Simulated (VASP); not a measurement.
# CoO (P1) in VASP: notebook

The runs below take CoO through single point, with PBE+U.

Program: VASP 6.6.1. These are calculated values, not measurements. Logs are shortened: lines on timing, memory, paths and dates and some standing lists are left out, and cuts for length are marked.

## (1) The cell of the first run

The typed cell holds 4 atoms: a = 6.025 Å, b = 3.012 Å, c = 3.012 Å, α = 60.00°, β = 60.00°, γ = 60.00°.

## (2) Single point, PBE+U, collinear spin, ferromagnetic start

File INCAR:

```
  ALGO = Normal
  EDIFF = 1E-6
  ENCUT = 600
  GGA = PE
  GGA_COMPAT = F
  ISIF = 2
  ISMEAR = -1
  ISPIN = 2
  LASPH = T
  LCHARG = F
  LDAU = T
  LDAUJ = 0 0
  LDAUL = 2 -1
  LDAUPRINT = 1
  LDAUTYPE = 2
  LDAUU = 6 0
  LMAXMIX = 4
  LORBIT = 11
  LREAL = F
  LWAVE = F
  MAGMOM = 2.7 2.7 0 0
  NBANDS = 27
  NELM = 200
  PREC = Accurate
  SIGMA = 0.1
```

File KPOINTS:

```
k-points
0
Gamma
  1 1 1
```

File POSCAR:

```
CoO
1.0
    0.0000000000      4.2600000000      4.2600000000
    2.1300000000      0.0000000000      2.1300000000
    2.1300000000      2.1300000000      0.0000000000
Co O
2 2
Direct
    0.0000000000      0.0000000000      0.0000000000
    0.5000000000      0.0000000000      0.0000000000
    0.2560000000      0.4950000000      0.5040000000
    0.7500000000      0.5000000000      0.5000000000
```

Potentials or basis: VASP PAW PBE potentials, release 64 (Co, O).

Started as:

```console
> cat potpaw_PBE.64/Co/POTCAR potpaw_PBE.64/O/POTCAR > POTCAR
> mpirun -np 1 vasp_gam > vasp.out
```

OUTCAR:

```text
EDIFF = 1E-6
   ENCUT = 600
   GGA = PE
   ISIF = 2
   ISMEAR = -1
   ISPIN = 2
   LASPH = T
   LORBIT = 11
   LREAL = F
   NELM = 200
   PREC = Accurate

 ion  position               nearest neighbor table
   1  0.000  0.000  0.000-   4 2.13   4 2.13   4 2.13   3 2.13   3 2.15   3 2.16   2 3.01   2 3.01
                             2 3.01   2 3.01   2 3.01   2 3.01
   2  0.500  0.000  0.000-   3 2.10   3 2.12   3 2.13   4 2.13   4 2.13   4 2.13   1 3.01   1 3.01
                             1 3.01   1 3.01   1 3.01   1 3.01
   3  0.256  0.495  0.504-   2 2.10   2 2.12   2 2.13   1 2.13   1 2.15   1 2.16
   4  0.750  0.500  0.500-   2 2.13   1 2.13   2 2.13   1 2.13   2 2.13   1 2.13

  LATTYP: Found a trigonal (rhomboedric) cell.
 ALAT       =     5.2174131521
 COS(alpha) =     0.8333333333

  Lattice vectors:

 A1 = (   2.1300000000,  -2.1300000000,  -4.2600000000)
 A2 = (   4.2600000000,  -2.1300000000,  -2.1300000000)
 A3 = (   2.1300000000,  -4.2600000000,  -2.1300000000)

Analysis of symmetry for initial positions (statically):
=====================================================================
 Subroutine PRICEL returns:
 Original cell was already a primitive cell.

 Routine SETGRP: Setting up the symmetry group for a
 trigonal (rhombohedral) supercell.

 Subroutine GETGRP returns: Found  1 space group operations
 (whereof  1 operations were pure point group operations)
 out of a pool of 12 trial point group operations.

The static configuration has the point symmetry C_1 .

Analysis of symmetry for dynamics (positions and initial velocities):
=====================================================================
 Subroutine PRICEL returns:
 Original cell was already a primitive cell.

 Routine SETGRP: Setting up the symmetry group for a
 trigonal (rhombohedral) supercell.

 Subroutine GETGRP returns: Found  1 space group operations
 (whereof  1 operations were pure point group operations)
 out of a pool of 12 trial point group operations.

[... 195 lines left out ...]
  o =  0.9709  v =  0.0000  0.0000  0.0000  0.0000  0.0000  0.5177 -0.2490  0.2030 -0.7587  0.2305      0.0000  0.0000  0.0000  0.0000  0.0000  0.0000  0.0000  0.0000  0.0000  0.0000
  o =  0.9716  v =  0.0000  0.0000  0.0000  0.0000  0.0000  0.5730  0.7330  0.2503  0.1500 -0.2219      0.0000  0.0000  0.0000  0.0000  0.0000  0.0000  0.0000  0.0000  0.0000  0.0000
  o =  0.9784  v = -0.3043 -0.3842 -0.6755 -0.0543  0.5482  0.0000  0.0000  0.0000  0.0000  0.0000      0.0000  0.0000  0.0000  0.0000  0.0000  0.0000  0.0000  0.0000  0.0000  0.0000
  o =  0.9787  v =  0.2586 -0.1517  0.5534 -0.3717  0.6824  0.0000  0.0000  0.0000  0.0000  0.0000      0.0000  0.0000  0.0000  0.0000  0.0000  0.0000  0.0000  0.0000  0.0000  0.0000
  o =  0.9848  v = -0.5778  0.5776  0.0033 -0.5758  0.0311  0.0000  0.0000  0.0000  0.0000  0.0000      0.0000  0.0000  0.0000  0.0000  0.0000  0.0000  0.0000  0.0000  0.0000  0.0000

 number of electron      30.0000012 magnetization       4.0000590

 Free energy of the ion-electron system (eV)
  ---------------------------------------------------
  ext. energy  EPLUGINS =         0.00000000
  ---------------------------------------------------
  free energy    TOTEN  =       -15.78537435 eV

  energy without entropy =      -15.64674496  energy(sigma->0) =      -15.71605966

 E-fermi :   8.1585     XC(G=0): -12.0303

 val. band max:        8.1578113983   @ k =   0.0000   0.0000   0.0000
 cond. band min:       8.1590915863   @ k =   0.0000   0.0000   0.0000
 fundamental gap:      0.0012801880
 Fermi energy:         8.1584513684

 spin component 1

 k-point     1 :       0.0000    0.0000    0.0000
  band No.  band energies     occupation
      1     -11.3399      1.00000
      2      -9.9845      1.00000
      3      -0.6044      1.00000
      4       0.4395      1.00000
      5       0.4413      1.00000
      6       2.0103      1.00000
[... 19 lines left out ...]
     26      24.7526      0.00000
     27      25.3969      0.00000
 Fermi energy:         8.1584513684

 spin component 2

 k-point     1 :       0.0000    0.0000    0.0000
  band No.  band energies     occupation
      1     -11.3481      1.00000
      2     -10.0353      1.00000
      3       0.6841      1.00000
      4       3.5290      1.00000
      5       3.5448      1.00000
      6       3.8733      1.00000
[... 19 lines left out ...]
     26      25.3935      0.00000
     27      26.4334      0.00000

------------------------ aborting loop because EDIFF is reached ----------------------------------------

  FORCE on cell =-STRESS in cart. coord.  units (eV):
  Direction    XX          YY          ZZ          XY          YZ          ZX
  --------------------------------------------------------------------------------------
  -------------------------------------------------------------------------------------
  Total       -0.0238662      0.1186175      0.0118711     -0.9418198      0.9597060     -0.9276325
  in kB       -0.9892231      4.9165509      0.4920422    -39.0372862     39.7786446    -38.4492388
  external PRESSURE =       1.4731233 kB  Pullay stress =       0.0000000 kB

 VOLUME and BASIS-vectors are now :
 -----------------------------------------------------------------------------
  energy-cutoff  :      600.00
  volume of cell :       38.65
      direct lattice vectors                 reciprocal lattice vectors
     0.000000000  4.260000000  4.260000000    -0.117370892  0.117370892  0.117370892
     2.130000000  0.000000000  2.130000000     0.234741784 -0.234741784  0.234741784
     2.130000000  2.130000000  0.000000000     0.234741784  0.234741784 -0.234741784

 POSITION                                       TOTAL-FORCE (eV/Angst)
 -----------------------------------------------------------------------------------
      0.00000      0.00000      0.00000         0.008122      0.061877      0.021877
      0.00000      2.13000      2.13000         0.143933     -0.010478     -0.093931
      2.12787      2.16408      2.14491        -0.953582      0.966584      0.956629
      2.13000      4.26000      4.26000         0.801527     -1.017982     -0.884575
 -----------------------------------------------------------------------------------
    total drift:                               -0.000114     -0.000023      0.000016

  FREE ENERGIE OF THE ION-ELECTRON SYSTEM (eV)
  ---------------------------------------------------
  free  energy   TOTEN  =       -15.7853743537 eV

  energy  without entropy=      -15.6467449594  energy(sigma->0) =      -15.71605966

 total charge

# of ion       s       p       d       tot
------------------------------------------
    1        0.301   0.149   7.573   8.023
    2        0.338   0.167   7.277   7.783
    3        1.420   3.667   0.000   5.087
    4        1.420   3.666   0.000   5.086
--------------------------------------------------
tot          3.478   7.650  14.850  25.979

 magnetization (x)

# of ion       s       p       d       tot
------------------------------------------
    1        0.012   0.006   1.629   1.647
    2        0.019   0.006   2.441   2.466
    3       -0.005  -0.020   0.000  -0.024
    4       -0.006  -0.062   0.000  -0.068
--------------------------------------------------
tot          0.020  -0.070   4.070   4.020
```

OSZICAR:

```text
N       E                     dE             d eps       ncg     rms          rms(c)
DAV:   1     0.283410533760E+03    0.28341E+03   -0.14676E+04   124   0.176E+03
DAV:   2     0.107428344964E+02   -0.27267E+03   -0.22478E+03   140   0.373E+02
[... 31 lines left out ...]
DAV:  34    -0.157853614426E+02   -0.15167E-04   -0.88558E-05   140   0.995E-02    0.456E-03
DAV:  35    -0.157853684435E+02   -0.70009E-05   -0.43815E-05   164   0.664E-02    0.328E-03
DAV:  36    -0.157853710426E+02   -0.25992E-05   -0.12073E-05   105   0.356E-02    0.295E-03
DAV:  37    -0.157853726715E+02   -0.16289E-05   -0.89434E-06   105   0.268E-02    0.237E-03
DAV:  38    -0.157853736999E+02   -0.10284E-05   -0.53882E-06   105   0.230E-02    0.156E-03
DAV:  39    -0.157853743537E+02   -0.65377E-06   -0.28459E-06    97   0.165E-02
   1 F= -.15785374E+02 E0= -.15716060E+02  d E =-.138629E+00  mag=     4.0000
```

Run time: 75 s. Hardware: 1 thread of Intel Xeon 8259CL, shared host; peak memory 0.19 GiB.

Results:

| Quantity | Value |
| --- | --- |
| Free energy | -15.7854 eV |
| Pressure | 0.1 GPa |
| Largest force | 1.661 eV/Å |
| Band gap on the k mesh | zero (filled and empty bands touch) |
| Net moment | 4.00 μB per cell |
| Site moments | Co +1.65, +2.47; O -0.02, -0.07 μB |
| Valence electrons inside the program's atomic spheres | Co 8.02, 7.78; O 5.09 |

Forces in eV/Å, atoms in the order of the input:
```
Co   0.008  0.062  0.022
Co   0.144 -0.010 -0.094
O   -0.954  0.967  0.957
O    0.802 -1.018 -0.885
```

Levels at points of the mesh, in eV from the Fermi level:
Spin up:
| k point | band 15 | band 16 | band 17 | band 18 | band 19 | band 20 |
| --- | --- | --- | --- | --- | --- | --- |
| (0.00, 0.00, 0.00) | -2.28 | -2.26 | 0.00 | 0.00 | 1.44 | 5.37 |
Spin down:
| k point | band 9 | band 10 | band 11 | band 12 | band 13 | band 14 | band 15 | band 16 | band 17 | band 18 |
| --- | --- | --- | --- | --- | --- | --- | --- | --- | --- | --- |
| (0.00, 0.00, 0.00) | -2.37 | -2.36 | -2.23 | -2.19 | -2.14 | 1.75 | 1.80 | 1.81 | 1.83 | 4.98 |

Eigenvalues of the final occupation matrices:
```tsv
site	spin	trace	eigenvalues
site 1 d	1	4.62	0.85 0.85 0.97 0.97 0.97
site 1 d	2	2.99	0.05 0.06 0.95 0.96 0.96
site 2 d	1	4.87	0.97 0.97 0.98 0.98 0.98
site 2 d	2	2.43	0.07 0.20 0.22 0.97 0.97
```

Caveat: the k points lie up to 2.55 Å⁻¹ apart; forces of over 1 eV/Å act on the atoms, so gaps and moduli don't describe the material at rest.

## (3) Single point, PBE+U, collinear spin, ferromagnetic start

File INCAR:

```
SYSTEM = CoO
PREC = Accurate
ENCUT = 600
EDIFF = 1E-6
ISMEAR = -1
SIGMA = 0.1
LREAL = .False.
LASPH = .True.
NELM = 200
ALGO = Normal
ISIF = 2
LWAVE = .False.
LCHARG = .False.
ISPIN = 2
MAGMOM = 2.7 2.7 0 0
LORBIT = 11
LMAXMIX = 4
LDAU = .True.
LDAUTYPE = 2
LDAUL = 2 -1
LDAUU = 6 0
LDAUJ = 0 0
LDAUPRINT = 1
GGA = PE
NBANDS = 27
GGA_COMPAT = .False.
```

File KPOINTS:

```
Automatic mesh
0
Gamma
  1 1 1
  0 0 0
```

POSCAR is that of step 2.

Potentials or basis: VASP PAW PBE potentials, release 64 (Co, O).

Started as:

```console
> cat potpaw_PBE.64/Co/POTCAR potpaw_PBE.64/O/POTCAR > POTCAR
> mpirun -np 1 vasp_gam > vasp.out
```

It took 58 s on 1 thread of Intel Xeon 8259CL, shared host; peak memory 0.19 GiB.

The run converged. Its results:

| Property | Result |
| --- | --- |
| Free energy | -15.7854 eV |
| Pressure | 0.1 GPa |
| Largest force | 1.661 eV/Å |
| Band gap on the k mesh | zero (filled and empty bands touch) |
| Net moment | 4.00 μB per cell |
| Site moments | Co +1.65, +2.47; O -0.02, -0.07 μB |
| Valence electrons inside the program's atomic spheres | Co 8.02, 7.78; O 5.09 |

Forces in eV/Å, atoms in the order of the input:
```
Co   0.008  0.062  0.022
Co   0.144 -0.010 -0.094
O   -0.954  0.967  0.957
O    0.802 -1.018 -0.885
```

Stress tensor (GPa, compression positive):
```
-0.10 -3.90 -3.84
-3.90  0.49  3.98
-3.84  3.98  0.05
```

Levels at points of the mesh, in eV from the Fermi level:
Spin up:
```tsv
k point	band 14	band 15	band 16	band 17	band 18	band 19	band 20	band 21
(0.00, 0.00, 0.00)	-2.29	-2.28	-2.26	0.00	0.00	1.44	5.37	9.88
```
Spin down:
```
           k point  band 11  band 12  band 13  band 14  band 15  band 16
(0.00, 0.00, 0.00)    -2.23    -2.19    -2.14     1.75     1.80     1.81
```

Eigenvalues of the final occupation matrices:
| site | spin | trace | eigenvalues |
| --- | --- | --- | --- |
| site 1 d | 1 | 4.62 | 0.85 0.85 0.97 0.97 0.97 |
| site 1 d | 2 | 2.99 | 0.05 0.06 0.95 0.96 0.96 |
| site 2 d | 1 | 4.87 | 0.97 0.97 0.98 0.98 0.98 |
| site 2 d | 2 | 2.43 | 0.07 0.20 0.22 0.97 0.97 |

Caveat: the k points lie up to 2.55 Å⁻¹ apart; forces of over 1 eV/Å act on the atoms, so gaps and moduli don't describe the material at rest. The state reached can hang on the start; a lower one may exist.
